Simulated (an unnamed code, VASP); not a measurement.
**SnF in two plane-wave programs**

Aim: how closely do two programs agree when they are given the same cell, functional and k mesh? The structure shown is the end of the unnamed-code relaxation below.

Calculated with the unnamed code; plane waves, with VASP 6.6.1 beside it; PBE.

### Step 1. Set-up

The cell holds 4 atoms: 2 F and 2 Sn. Cell: a = 5.022 Å, b = 5.022 Å, c = 33.474 Å, α = 90.0°, β = 90.0°, γ = 120.0°. Vacuum lies along c.

### Step 2. The unnamed code: relaxation, PBE

The unnamed code runs on its default PAW (the set named soft_2) files.

This run makes the geometry at which the two programs are then compared.

Input file input.yaml:

```yaml
crystal:
  lattice:
    - [5.021884046, 0.0, 0.0]
    - [-2.510942023, 4.3490791587, 0.0]
    - [0.0, 0.0, 33.473511648]
  atoms:
    - { symbol: F, position: [0.0, 0.0, 0.1998837279] }
    - { symbol: F, position: [0.3333333333, 0.6666666667, 0.3329779027] }
    - { symbol: Sn, position: [0.0, 0.0, 0.2585330152] }
    - { symbol: Sn, position: [0.3333333333, 0.6666666667, 0.2743286154] }
  periodic: [true, true, false]
kpoints:
  mp_grid: { grid: [9, 9, 1] }
hamiltonian:
  xc: pbe
scf:
  occupations: { method: gaussian, width: 0.1 }
output:
  forces: true
  stress: true
  eigenvalues: true
relax:
  adjacent_minimum: "off"
  f_tol: 0.005
  max_steps: 80
  cell: { stress_2d_tol: 0.02 }
```

Command:

```sh
dft run input.yaml --threads 8 --pin off --max-ram 14336MiB --backend cpu --events-out ev --progress --plain --runs-dir out
```

Numbers of over 12 decimals in the logs are rounded to 6 here.

Log:

```text
Engine: dft, aarch64-unknown-linux-gnu
Pseudopotentials: kind: paw
Pseudopotential: F, paw, valence charge 7, recommended cutoff 420 eV (normal), F.paw
Pseudopotential: Sn, paw, valence charge 14, recommended cutoff 420 eV (normal), Sn.paw
Functional definition: PBE
  parameter kappa = 0.804
  parameter beta = 0.066725
  exchange = pbe_x(kappa = kappa, mu = beta*pi^2/3)
  correlation = pbe_c(beta = beta)
Crystal: 4 atoms, lattice volume = 731.081 Å³
Basis set: ecut = 420 eV, 14397 PW (Γ), exchange–correlation on 72×72×450 points (8 copies of the dense FFT grid, shifted against one another)
Bands: 26, of which v1, the nominal top of the filled ones, is band 21 counted from 1 (20 counted from 0)
Symmetry: 12 space group operations
Space group: P-3m1 (ITA 164), of the structure as read, at distance tolerance 9.0e-5 Å
k-points: 12 of 81
Non-local potential: F, projectors of the file, l = 0: 2, l = 1: 2, l = 2: 1
Non-local potential: Sn, projectors of the file, l = 0: 2, l = 1: 2, l = 2: 2, l = 3: 2
PAW form: soft (Blöchl's): semilocal exchange-correlation on the pseudo side does not see the compensation charge
PAW one-centre angular grid: F, 110 points (default); XC on 64 Gauss nodes
PAW one-centre angular grid: Sn, 590 points (default); XC on 64 Gauss nodes
Initial density: superposition of atomic densities (neutral atoms: chi_scale 0, normalization atom), corrected by the library's trained network
Initial wavefunctions: pseudopotential atomic-orbital guess
Functional: x = pbe(κ = 0.804, μ = 0.219515), c = pbe(β = 0.066725)
SCF iter   1: F=—  HF=-13664.996875 eV  |F-HF|=—  |Δ(HF+E_count)|=         —  Δρ=1.21e-3  dr2=1.59e-2  ethr=1.77e-3  ⟨swp⟩=13.0  Hψ=2263  notcnv=0
preconditioner: auto → LDOS  [insulator: Δε(μ)=0.660 eV  Ē_g=7.793 eV  σ=0.100 eV  W_gap=0.56  n_scr=72 (ndim 8)  ℏωp=5.8 eV  f_vac=0.829  D(μ)=0.37/eV (n_scr^D=2)  ε∞_Penn≈1.6  β→1.0]
SCF iter   2: F=—  HF=-13664.996124 eV  |F-HF|=—  |Δ(HF+E_count)|=   7.51e-4  Δρ=1.22e-3  dr2=8.95e-3  ethr=3.77e-5  ⟨swp⟩=3.5  Hψ=810  notcnv=0  defer=10
SCF iter   3: F=—  HF=-13664.994654 eV  |F-HF|=—  |Δ(HF+E_count)|=   1.47e-3  Δρ=7.31e-4  dr2=2.52e-3  ethr=2.13e-5  ⟨swp⟩=3.0  Hψ=634  notcnv=0  defer=10
SCF iter   4: F=—  HF=-13664.994139 eV  |F-HF|=—  |Δ(HF+E_count)|=   5.15e-4  Δρ=1.09e-4  dr2=8.09e-5  ethr=5.99e-6  ⟨swp⟩=3.2  Hψ=511  notcnv=0  defer=10
SCF iter   5: F=—  HF=-13664.994579 eV  |F-HF|=—  |Δ(HF+E_count)|=   4.40e-4  Δρ=4.10e-5  dr2=7.60e-6  ethr=1.93e-7  ⟨swp⟩=3.2  Hψ=665  notcnv=0  defer=8
SCF iter   6: F=—  HF=-13664.994582 eV  |F-HF|=—  |Δ(HF+E_count)|=   2.67e-6  Δρ=6.87e-6  dr2=1.90e-7  ethr=1.81e-8  ⟨swp⟩=3.3  Hψ=634  notcnv=0  defer=7
iter 7 did not close the SCF: its close was put off until two iterations running show no level that it waits for move by more than its bar (scf_convergence_deferred on its scf_iter line)
SCF iter   7: F=-13664.994582 eV  HF=-13664.994582 eV  |F-HF|=3.69e-8  |Δ(HF+E_count)|=   7.62e-7  Δρ=6.79e-7  dr2=2.91e-9  ethr=2.38e-10  ⟨swp⟩=17.1  Hψ=1999  notcnv=0
iter 8 did not close the SCF: its close was put off until two iterations running show no level that it waits for move by more than its bar (scf_convergence_deferred on its scf_iter line)
SCF iter   8: F=-13664.994582 eV  HF=-13664.994582 eV  |F-HF|=2.52e-9  |Δ(HF+E_count)|=   3.56e-8  Δρ=1.85e-7  dr2=2.01e-10  ethr=6.93e-12  ⟨swp⟩=2.3  Hψ=1052  notcnv=0
[...]
SCF 1 converged in 9 iterations: F = -13664.994582 eV  dr2 = 6.27e-12
  greatest PAW one-centre occupation: 0.992 electrons in one spin orbital (limit 2), on the Sn atom at site 3 (counted from 0), in its partial waves of l = 2
relax step   1: F+E_penalty+E_count = -13664.99458235 eV  Δ(F+E_penalty+E_count) = +0.000e0 eV  max|allowed force component| = 1.244e-3 eV/Å  Δτ_max = 0.0000 Å  P = +0.004 N/m  Ω = 731.081 Å³  fix = [c, alpha, beta]  reactions: c +0.000 N/m  (9 SCF iters, dr2 threshold 1.00e-7 eV, accepted)
Initial density: handed on by an earlier stage of this run
Initial wavefunctions: pseudopotential atomic-orbital guess (no wavefunctions were taken with the density)
[...]
SCF iter   1: F=—  HF=-13664.994134 eV  |F-HF|=—  |Δ(HF+E_count)|=         —  Δρ=6.37e-6  dr2=1.35e-7  ethr=3.00e-7  ⟨swp⟩=5.2  Hψ=3450  notcnv=0
preconditioner: auto → LDOS  [insulator: Δε(μ)=0.660 eV  Ē_g=7.857 eV  σ=0.100 eV  W_gap=0.55  n_scr=72 (ndim 8)  ℏωp=5.8 eV  f_vac=0.832  D(μ)=0.37/eV (n_scr^D=2)  ε∞_Penn≈1.5  β→1.0]
SCF iter   2: F=—  HF=-13664.994582 eV  |F-HF|=—  |Δ(HF+E_count)|=   4.49e-4  Δρ=1.13e-5  dr2=6.09e-7  ethr=3.22e-10  ⟨swp⟩=5.1  Hψ=1025  notcnv=0
SCF iter   3: F=—  HF=-13664.994582 eV  |F-HF|=—  |Δ(HF+E_count)|=   1.10e-8  Δρ=3.63e-6  dr2=3.32e-8  ethr=3.22e-10  ⟨swp⟩=2.3  Hψ=579  notcnv=0
SCF iter   4: F=—  HF=-13664.994582 eV  |F-HF|=—  |Δ(HF+E_count)|=   2.15e-8  Δρ=2.80e-6  dr2=2.69e-8  ethr=7.90e-11  ⟨swp⟩=2.0  Hψ=432  notcnv=0
SCF iter   5: F=—  HF=-13664.994582 eV  |F-HF|=—  |Δ(HF+E_count)|=  8.51e-10  Δρ=2.02e-6  dr2=1.35e-8  ethr=6.40e-11  ⟨swp⟩=1.7  Hψ=357  notcnv=0
SCF iter   6: F=—  HF=-13664.994582 eV  |F-HF|=—  |Δ(HF+E_count)|=   1.22e-9  Δρ=8.95e-7  dr2=2.70e-9  ethr=3.22e-11  ⟨swp⟩=1.8  Hψ=394  notcnv=0
SCF iter   7: F=—  HF=-13664.994582 eV  |F-HF|=—  |Δ(HF+E_count)|=  1.60e-10  Δρ=6.66e-7  dr2=1.51e-9  ethr=6.42e-12  ⟨swp⟩=2.0  Hψ=441  notcnv=0
SCF iter   8: F=—  HF=-13664.994582 eV  |F-HF|=—  |Δ(HF+E_count)|=  2.55e-11  Δρ=5.06e-7  dr2=8.73e-10  ethr=3.59e-12  ⟨swp⟩=1.6  Hψ=419  notcnv=0
SCF iter   9: F=—  HF=-13664.994582 eV  |F-HF|=—  |Δ(HF+E_count)|=  7.28e-11  Δρ=8.79e-8  dr2=2.18e-11  ethr=2.08e-12  ⟨swp⟩=2.2  Hψ=450  notcnv=0
SCF iter  10: F=-13664.994582 eV  HF=-13664.994582 eV  |F-HF|=2.00e-11  |Δ(HF+E_count)|=  1.82e-11  Δρ=1.26e-8  dr2=6.58e-13  ethr=1.00e-12  ⟨swp⟩=11.1  Hψ=2296  notcnv=0
SCF 2 converged in 10 iterations: F = -13664.994582 eV  dr2 = 6.58e-13
relax step   2: F+E_penalty+E_count = -13664.99458235 eV  Δ(F+E_penalty+E_count) = -5.093e-11 eV  max|allowed force component| = 1.244e-3 eV/Å  Δτ_max = 0.0000 Å  P = +0.004 N/m  Ω = 731.081 Å³  fix = [c, alpha, beta]  reactions: c +0.000 N/m  stress off target by 4.06e-3 N/m on what of the cell is left free  SCF on the basis re-selected at this cell (its energy is not comparable with the rows above)  (10 SCF iters)
basis re-selected at this cell: Δ(F+E_penalty+E_count) = -5.093e-11 eV, ΔP = -0.000 N/m vs the last step (what re-selecting the basis moved, of the pressure what is left beyond the Pulay correction that the steps carried, after the strain that the cell walked since its last selection, with what the two solves' SCF thresholds leave and, on support functions, any second-order correction that the steps lacked; it is no  [...]
SCF converged after 10 iterations
Free energy (F): -13664.994582 eV
Harris-Foulkes:  -13664.994582 eV  (|F-HF|=2.00e-11)
Internal energy: -13664.992734 eV  (E = F + TS)
E sigma→0 (E₀):  -13664.993658 eV
Entropy (-TS):   -0.001848 eV (-0.462 meV/atom)
Fermi energy:    -6.896067 eV
--- Per-component energies (eV) ---
  E_band       = -871.869367
  E_kinetic    = 782.769616
  E_local      = -54032.731181  (includes V_loc(G=0)·N_el)
  E_nonlocal   = 82.812815
  E_hartree    = 26767.200130
  E_xc         = -921.457198
  E_vxc        = -392.320533  (∫ρ·V_xc dr)
  E_paw        = -8676.204587  (= ΣΔE_a)
  E_vpaw       = -846.804418  (= ΣTr[D̂ρ^β])
  E_aug_tail   = 0.004094  (compensation charges beyond the density's cutoff)
  E_ewald      = 22332.613577
  E_smearing   = -0.001848  (= −TS)
  E_closure    = 0.000000  (closes the sum)
  Σ components = -13664.994582   (vs F -13664.994582, Δ=0.00e0)
--- Forces (eV/Å), atoms counted from 1 ---
  atom   1  F      0.00000000    -0.00000000     0.00052766
  atom   2  F     -0.00000000     0.00000000    -0.00052766
  atom   3  Sn    -0.00000000    -0.00000000    -0.00124361
  atom   4  Sn    -0.00000000     0.00000000     0.00124361
  max |Σ_I F_I| component: 2.08e-17 eV/Å
--- 2D stress c σ (N/m, compression-positive) ---
        0.004063       0.000000       0.000000
        0.000000       0.004063       0.000000
        0.000000       0.000000       0.000000
  P = ½ c Tr σ = 0.0041 N/m
--- Band table (eV; the first three rows and the last of 12) ---
  k-point 0: bands = [... 17 lower, -10.1916, -10.1916, -7.7524, -6.9058, -6.9058, -5.0160, -3.5516, -3.5516, ... 1 higher]
  k-point 1: bands = [... 17 lower, -10.1900, -10.1761, -8.4105, -7.0440, -6.2460, -4.9103, -3.5603, -3.2261, ... 1 higher]
  k-point 2: bands = [... 17 lower, -10.1876, -10.1390, -9.1325, -7.3252, -5.6839, -4.6536, -3.1190, -2.3991, ... 1 higher]
  k-point 11: bands = [... 17 lower, -10.2119, -9.9151, -9.9151, -8.4309, -3.1412, -3.1412, -2.8089, -2.8089, ... 1 higher]
--- Relaxed structure (1 steps of the walk, 1 accepted, 1 SCFs on fresh bases) ---
  F+E_penalty+E_count = -13664.99458235 eV   max|allowed force component| = 1.244e-3 eV/Å   (the final SCF, on the basis selected at the relaxed cell)
  cell:  # Å, volume = 731.0806 Å³
    - [5.021884, 0.0, 0.0]
    - [-2.510942, 4.349079, 0.0]
    - [0.0, 0.0, 33.473511648]
  atoms:
    - { symbol: F, position: [9.251858539620023e-18, -5.088522196306341e-17, 0.199884] }
    - { symbol: F, position: [0.333333, 0.666667, 0.332978] }
    - { symbol: Sn, position: [9.251858539620023e-18, -5.088522196306341e-17, 0.258533] }
    - { symbol: Sn, position: [0.333333, 0.666667, 0.274329] }
```

The job ended after 6.7 s (8 threads of Arm Neoverse V2, shared host; peak memory 1.5 GiB).

### Step 3. VASP: single point, PBE

The same cell, functional, mesh and smearing now go to VASP, with its own data sets.

Lines of VASP's logs that name or quote its potential files are left out.

Input file INCAR:

```
SYSTEM = SnF
PREC = Accurate
ENCUT = 520
EDIFF = 1E-06
NELM = 120
ISMEAR = 0
SIGMA = 0.1
LREAL = .FALSE.
ALGO = Normal
GGA = PE
NBANDS = 27
LORBIT = 11
LWAVE = .FALSE.
LCHARG = .FALSE.
ISIF = 2
LDIPOL = .TRUE.
IDIPOL = 3
DIPOL = 0.5 0.5 0.266
LVHAR = .TRUE.
LASPH = .TRUE.
GGA_COMPAT = .FALSE.
NELMDL = -8
KPAR = 2
```

Input file POSCAR:

```
SnF
1.0
    5.0218840460      0.0000000000      0.0000000000
   -2.5109420230      4.3490791587      0.0000000000
    0.0000000000      0.0000000000     33.4735116480
F Sn
2 2
Direct
    0.9999999999      1.0000000000      0.1998837279
    0.3333333333      0.6666666666      0.3329779027
    0.9999999999      1.0000000000      0.2585330152
    0.3333333333      0.6666666666      0.2743286154
```

Input file KPOINTS:

```
Automatic mesh
0
Gamma
9 9 1
0 0 0
```

The projector-augmented-wave data sets are F and Sn_d (PBE family, release 64).

Command:

```sh
mpirun -np 2 vasp_std
```

Log:

```text
[banner, memory and clock lines left out]
running    2 mpi-ranks, on    1 nodes
 distrk:  each k-point on    1 cores,    2 groups
 distr:  one band on    1 cores,    1 groups

 POSCAR found type information on POSCAR F Sn
 POSCAR found :  2 types and       4 ions
 LDA part: xc-table for (Slater+PW92), standard interpolation
 POSCAR, INCAR and KPOINTS ok, starting setup
 FFT: planning ... GRIDC
 FFT: planning ... GRID_SOFT
 FFT: planning ... GRID
 WAVECAR not read
 entering main loop
       N       E                     dE             d eps       ncg     rms          rms(c)
DAV:   1     0.335201786485E+03    0.33520E+03   -0.17521E+04   856   0.113E+03
DAV:   2     0.496736194137E+02   -0.28553E+03   -0.27689E+03   912   0.270E+02
DAV:   3    -0.156557688938E+02   -0.65329E+02   -0.64479E+02   723   0.132E+02
DAV:   4    -0.190562054316E+02   -0.34004E+01   -0.33889E+01   737   0.365E+01
DAV:   5    -0.191286661403E+02   -0.72461E-01   -0.72417E-01   758   0.587E+00
DAV:   6    -0.191313659377E+02   -0.26998E-02   -0.26981E-02   847   0.126E+00
DAV:   7    -0.191314787572E+02   -0.11282E-03   -0.11281E-03   886   0.219E-01
DAV:   8    -0.191314835058E+02   -0.47486E-05   -0.47481E-05   906   0.348E-02    0.880E+00
DAV:   9    -0.167449139250E+02    0.23866E+01   -0.98290E+00   987   0.267E+01    0.379E+00
DAV:  10    -0.167533696113E+02   -0.84557E-02   -0.12455E+00   792   0.588E+00    0.243E+00
DAV:  11    -0.166907335377E+02    0.62636E-01   -0.22967E-01   875   0.384E+00    0.714E-01
DAV:  12    -0.166726590289E+02    0.18075E-01   -0.62738E-02  1157   0.380E+00    0.192E-01
DAV:  13    -0.166766843485E+02   -0.40253E-02   -0.11261E-02   789   0.654E-01    0.980E-02
DAV:  14    -0.166780024114E+02   -0.13181E-02   -0.22621E-03   766   0.313E-01    0.606E-02
[...]
DAV:  19    -0.166790709512E+02   -0.13240E-03   -0.16713E-05   768   0.543E-02    0.390E-03
DAV:  20    -0.166791724569E+02   -0.10151E-03   -0.51253E-06   598   0.124E-02    0.263E-03
DAV:  21    -0.166792411837E+02   -0.68727E-04   -0.14415E-06   559   0.633E-03    0.126E-03
DAV:  22    -0.166792765754E+02   -0.35392E-04   -0.10798E-06   551   0.565E-03    0.113E-03
DAV:  23    -0.166792912707E+02   -0.14695E-04   -0.27702E-07   558   0.534E-03    0.405E-04
DAV:  24    -0.166792963060E+02   -0.50353E-05   -0.90209E-08   495   0.188E-03    0.230E-04
DAV:  25    -0.166792983846E+02   -0.20786E-05   -0.24760E-08   471   0.160E-03    0.224E-04
DAV:  26    -0.166792992012E+02   -0.81665E-06   -0.84860E-09   393   0.131E-03
   1 F= -.16679299E+02 E0= -.16678374E+02  d E =-.185084E-02
```

Parts of OUTCAR (step 3):

```text
ion  position               nearest neighbor table
   1  1.000  0.000  0.200-   3 1.96
   2  0.333  0.667  0.333-   4 1.96
   3  1.000  0.000  0.259-   1 1.96   4 2.95   4 2.95   4 2.95
   4  0.333  0.667  0.274-   2 1.96   3 2.95   3 2.95   3 2.95

  LATTYP: Found a hexagonal cell.
 ALAT       =     5.0218840460
 C/A-ratio  =     6.6655285828

 Subroutine GETGRP returns: Found 12 space group operations
 (whereof  6 operations were pure point group operations)

The static configuration has the point symmetry C_3v.
 The point group associated with its full space group is D_3d.

 Found     12 irreducible k-points:

   k-points           NKPTS =     12   k-points in BZ     NKDIM =     12   number of bands    NBANDS=     27

   dimension x,y,z NGX =    40 NGY =   40 NGZ =  250
   dimension x,y,z NGXF=    80 NGYF=   80 NGZF=  500

   ENCUT  =  520.0 eV  38.22 Ry    6.18 a.u.   9.34  9.34 62.24*2*pi/ulx,y,z

   NELECT =      42.0000    total number of electrons

 k-points in reciprocal lattice and weights: Automatic mesh
   0.00000000  0.00000000  0.00000000       0.012
   0.11111111  0.00000000  0.00000000       0.074
   0.22222222 -0.00000000  0.00000000       0.074
   0.33333333 -0.00000000  0.00000000       0.074
   0.44444444 -0.00000000  0.00000000       0.074
   0.11111111  0.11111111  0.00000000       0.074
   0.22222222  0.11111111  0.00000000       0.148
   0.33333333  0.11111111  0.00000000       0.148
   0.44444444  0.11111111  0.00000000       0.074
   0.22222222  0.22222222  0.00000000       0.074
   0.33333333  0.22222222  0.00000000       0.148
   0.33333333  0.33333333  0.00000000       0.025

 dipolmoment           0.000000      0.000000      0.000001 electrons x Angstroem

 average (electrostatic) potential at core
       1 -84.1744       2 -84.1744       3-112.3301       4-112.3301

 E-fermi :  -5.5567

 k-point     1 :       0.0000    0.0000    0.0000
  band No.  band energies     occupation
    ...
     18      -8.8312      2.00000
     19      -8.8312      2.00000
     20      -6.4153      2.00000
     21      -5.5665      1.11000
     22      -5.5665      1.11000
     23      -3.6813      0.00000
     24      -2.2133      0.00000
     25      -2.2133      0.00000
     26       0.0037      0.00000
     27       1.1138      0.00000

 k-point     2 :       0.1111    0.0000    0.0000
  band No.  band energies     occupation
    ...
     17      -9.0262      2.00000
     18      -8.8297      2.00000
     19      -8.8157      2.00000
     20      -7.0697      2.00000
     21      -5.7045      1.96333
     22      -4.9086      0.00000
     23      -3.5756      0.00000
     24      -2.2218      0.00000
     25      -1.8878      0.00000
     26       0.1995      0.00000
    ...

 k-point     3 :       0.2222   -0.0000    0.0000
  band No.  band energies     occupation
    ...
     17      -9.0645      2.00000
     18      -8.8272      2.00000
     19      -8.7787      2.00000
     20      -7.7855      2.00000
     21      -5.9851      2.00000
     22      -4.3466      0.00000
     23      -3.3187      0.00000
     24      -1.7812      0.00000
     25      -1.0610      0.00000
     26       0.4671      0.00000
    ...

  Total       -0.0881974     -0.0881974      0.4800016     -0.0000000     -0.0000000     -0.0000000
  in kB       -0.1932862     -0.1932862      1.0519328     -0.0000000     -0.0000000     -0.0000000
  external PRESSURE =       0.2217868 kB  Pullay stress =       0.0000000 kB

  energy-cutoff  :      520.00
  volume of cell :      731.08
      direct lattice vectors                 reciprocal lattice vectors
     5.021884046  0.000000000  0.000000000     0.199128453  0.114966866  0.000000000
    -2.510942023  4.349079159  0.000000000     0.000000000  0.229933732  0.000000000
     0.000000000  0.000000000 33.473511648     0.000000000  0.000000000  0.029874368

 POSITION                                       TOTAL-FORCE (eV/Angst)
 -----------------------------------------------------------------------------------
      5.02188      0.00000      6.69081         0.000000      0.000000     -0.149661
     -0.00000      2.89939     11.14594        -0.000000     -0.000000      0.149661
      5.02188      0.00000      8.65401         0.000000      0.000000      0.149287
     -0.00000      2.89939      9.18274        -0.000000     -0.000000     -0.149287
 -----------------------------------------------------------------------------------
    total drift:                                0.000001      0.000001      0.000078

  FREE ENERGIE OF THE ION-ELECTRON SYSTEM (eV)
  ---------------------------------------------------
  free  energy   TOTEN  =       -16.6792992012 eV

  energy  without entropy=      -16.6774483642  energy(sigma->0) =      -16.67837378

 vacuum level on the upper side and lower side of the slab         1.366         1.366

 total charge
# of ion       s       p       d       tot
------------------------------------------
    1        1.745   4.307   0.000   6.052
    2        1.745   4.307   0.000   6.052
    3        1.188   1.019  10.029  12.236
    4        1.188   1.019  10.029  12.236
--------------------------------------------------
tot          5.868  10.651  20.058  36.577

[... 3 further parts left out ...]
```

The run ends at a pressure of 0.02 GPa, with forces up to 0.15 eV/Å.

### Step 4. Side by side

Known differences besides the potentials themselves: the unnamed code cuts the interaction across the vacuum, VASP repeats the sheet with a dipole correction (LDIPOL); the cutoff is 420 eV in the unnamed code and 520 eV in VASP. Total energies have different zeros and are not compared.

Forces (eV/Å; atoms numbered as in POSCAR):

```tsv
atom	unnamed code x, y, z	VASP x, y, z
F1	0.000, 0.000, 0.001	0.000, 0.000, -0.150
F2	0.000, 0.000, -0.001	0.000, 0.000, 0.150
Sn3	0.000, 0.000, -0.001	0.000, 0.000, 0.149
Sn4	0.000, 0.000, 0.001	0.000, 0.000, -0.149
```

The forces differ by 87 meV/Å r.m.s., where the r.m.s. force is 0.001 eV/Å in the unnamed code and 0.086 eV/Å in VASP: the atoms lie near their places of rest in the unnamed code, so a percentage would say little (all taken over all components). Where the cell holds vacuum, a pressure given here is an average over it and none of the material.

### Step 5. Outcome

```yaml
r_m_s_force_difference_single_point_pbe: 87 meV/Å
```

**Reading.** The r.m.s. force difference is 87 meV/Å (single point, PBE), beyond the 12 meV/Å picked in this series as the mark of a large difference. What causes the difference of the single point, PBE pair stays open here. Such differences can come from data sets, numerical settings and the points named under the comparisons, not from the functional's error against experiment.

[Lines on the potential files, build, host, timing and source positions are cut from VASP's logs without a mark.]

[Logs are printed without paths, hosts, clocks, repeated set-up lines and the standing remarks that a program may print on its own settings, such as how far it seeks lower states.]

[Hosts, paths, dates, database ids (printed as entryN), source tags and the programs' standing remarks are cut or masked in the printed files.]

[VASP runs that did not converge can be left out without a line of their own.]
